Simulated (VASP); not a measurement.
These are vdW-DF-cx, VASP's PBE PAW potentials (set 64) (plane waves; VASP) values and carry that method's errors.

A VASP calculation is set up with these files.

File KPOINTS:
```
k-points along high-symmetry lines
15
Line-mode
Reciprocal
  0.000000   0.000000   0.000000 ! GAMMA
  0.500000   0.000000   0.500000 ! X

  0.500000   0.000000   0.500000 ! X
  0.625000   0.250000   0.625000 ! U

  0.375000   0.375000   0.750000 ! K
  0.000000   0.000000   0.000000 ! GAMMA

  0.000000   0.000000   0.000000 ! GAMMA
  0.500000   0.500000   0.500000 ! L

  0.500000   0.500000   0.500000 ! L
  0.500000   0.250000   0.750000 ! W

  0.500000   0.250000   0.750000 ! W
  0.500000   0.000000   0.500000 ! X
```

**INCAR**
```
# general
SYSTEM   = ZrN
PREC     = Accurate
ENCUT    = 520   # plane-wave cut-off (eV)
LREAL    = .FALSE.
LASPH    = .TRUE.
ICHARG   = 11   # fixed density

# electronic loop
EDIFF    = 1E-7   # SCF stop (eV)
NELM     = 100   # most electronic steps
ALGO     = Normal
LMAXMIX  = 4

# smearing
ISMEAR   = 0   # Gaussian
SIGMA    = 0.05   # width (eV)

# functional
GGA      = CX
LUSE_VDW = .TRUE.
AGGAC    = 0.0

# output
LWAVE    = .FALSE.
LCHARG   = .FALSE.
LORBIT   = 11
```

File POSCAR:
```
ZrN
1
    0.0000000000     2.2823828102     2.2823828102
    2.2823828102    -0.0000000000     2.2823828102
    2.2823828102     2.2823828102     0.0000000000
Zr N
1 1
Direct
  0.0000000000   0.0000000000   0.0000000000
  0.5000000000   0.5000000000   0.5000000000
```

POTCAR, in this order: Zr_sv N (PBE.64 set). Program: vasp_std. Read from the step before: CHGCAR.

The resulting files:

**OUTCAR**
```
 ion  position               nearest neighbor table
   1  0.000  0.000  0.000-   2 2.28   2 2.28   2 2.28   2 2.28   2 2.28   2 2.28
   2  0.500  0.500  0.500-   1 2.28   1 2.28   1 2.28   1 2.28   1 2.28   1 2.28
  LATTYP: Found a face centered cubic cell.
 ALAT       =     4.5647656204
 Subroutine PRICEL returns:
 Original cell was already a primitive cell.
 Subroutine GETGRP returns: Found 48 space group operations
The static configuration has the point symmetry O_h .
The dynamic configuration has the point symmetry O_h .
 Subroutine INISYM returns: Found 48 space group operations
   k-points           NKPTS =     90   k-points in BZ     NKDIM =     90   number of bands    NBANDS=     12
   number of dos      NEDOS =    301   number of ions     NIONS =      2
   total plane-waves  NPLWV =  13824
   dimension x,y,z NGX =    24 NGY =   24 NGZ =   24
   dimension x,y,z NGXF=    48 NGYF=   48 NGZF=   48
   ions per type =               1   1
   PREC   = accura    normal or accurate (medium, high low for compatibility)
   ISTART =      0    job   : 0-new  1-cont  2-samecut
   ICHARG =     11    charge: 1-file 2-atom 10-const
   ISPIN  =      1    spin polarized calculation?
   LNONCOLLINEAR =      F non collinear calculations
   LSORBIT =      F    spin-orbit coupling
   INIWAV =      1    electr: 0-lowe 1-rand  2-diag
   ENCUT  =  520.0 eV  38.22 Ry    6.18 a.u.   6.00  6.00  6.00*2*pi/ulx,y,z
   NELM   =    100;   NELMIN=  2; NELMDL= -5     # of ELM steps
   EDIFF  = 0.1E-06   stopping-criterion for ELM
   LREAL  =      F    real-space projection
   NLSPLINE    = F    spline interpolate recip. space projectors
   LMAXMIX     =    4 max onsite mixed and CHGCAR
   VOSKOWN=      0    Vosko Wilk Nusair interpolation
   EDIFFG = 0.1E-05   stopping-criterion for IOM
   NSW    =      0    number of steps for IOM
   NBLOCK =      1;   KBLOCK =      1    inner block; outer block
   IBRION =     -1    ionic relax: 0-MD 1-quasi-New 2-CG
   NFREE  =      0    steps in history (QN), initial steepest desc. (CG)
   ISIF   =      2    stress and relaxation
   ISYM   =      2    0-nonsym 1-usesym 2-fastsym
   TEIN   =    0.0    initial temperature
   TEBEG  =    0.0;   TEEND  =   0.0 temperature during run
...
```

**OSZICAR**
```
       N       E                     dE             d eps       ncg     rms          rms(c)
DAV:   1     0.130392277578E+03    0.13039E+03   -0.96472E+03  2160   0.141E+03
DAV:   2    -0.842386607026E+01   -0.13882E+03   -0.13199E+03  2500   0.367E+02
DAV:   3    -0.147842526336E+02   -0.63604E+01   -0.61882E+01  3352   0.715E+01
DAV:   4    -0.149584513669E+02   -0.17420E+00   -0.17397E+00  2724   0.106E+01
DAV:   5    -0.149633293021E+02   -0.48779E-02   -0.48751E-02  3132   0.141E+00
DAV:   6    -0.149634182825E+02   -0.88980E-04   -0.88980E-04  2736   0.158E-01
DAV:   7    -0.149634197686E+02   -0.14861E-05   -0.14860E-05  3048   0.162E-02
DAV:   8    -0.149634197864E+02   -0.17773E-07   -0.16941E-07  1896   0.197E-03
   1 F= -.14963420E+02 E0= -.14961492E+02  d E =-.385515E-02
```

OUTCAR:
```
 val. band max:       11.5967284812   @ k =   0.5000   0.1786   0.6786

 cond. band min:      11.6148509289   @ k =   0.0000   0.0000   0.0000



 k-point     1 :       0.0000    0.0000    0.0000
  band No.  band energies     occupation
      1     -37.4403      2.00000
      2     -15.0780      2.00000
      3     -15.0780      2.00000
      4     -15.0780      2.00000
      5      -4.2365      2.00000
      6       9.3724      2.00000
      7       9.3724      2.00000
      8       9.3724      2.00000
      9      11.6149      0.86778
     10      11.6149      0.86778
     11      11.6149      0.86778
     12      13.6590      0.00000

 k-point     2 :       0.0357    0.0000    0.0357
  band No.  band energies     occupation
      1     -37.4378      2.00000
      2     -15.0948      2.00000
      3     -15.0828      2.00000
      4     -15.0828      2.00000
      5      -4.2002      2.00000
      6       9.1191      2.00000
      7       9.3136      2.00000
      8       9.3136      2.00000
      9      11.5520      1.89292
     10      11.7344      0.00039
     11      11.7344      0.00039
     12      13.6779      0.00000

 k-point     3 :       0.0714    0.0000    0.0714
  band No.  band energies     occupation
      1     -37.4305      2.00000
      2     -15.1436      2.00000
      3     -15.0969      2.00000
      4     -15.0969      2.00000
      5      -4.0966      2.00000
      6       8.5221      2.00000
      7       9.1716      2.00000
      8       9.1716      2.00000
      9      11.3738      2.00000
     10      12.0562      0.00000
     11      12.0562      0.00000
     12      13.7339      0.00000

 k-point     4 :       0.1071    0.0000    0.1071
  band No.  band energies     occupation
      1     -37.4187      2.00000
      2     -15.2195      2.00000
      3     -15.1196      2.00000
      4     -15.1196      2.00000
      5      -3.9403      2.00000
      6       7.8210      2.00000
      7       9.0056      2.00000
...
```

The density is held fixed in this step, so its total energy and stress have no physical meaning.

The compound is ZrN in the rock salt structure. It was relaxed first. The electron count is odd and the run is not spin-polarised, which forces a metal.
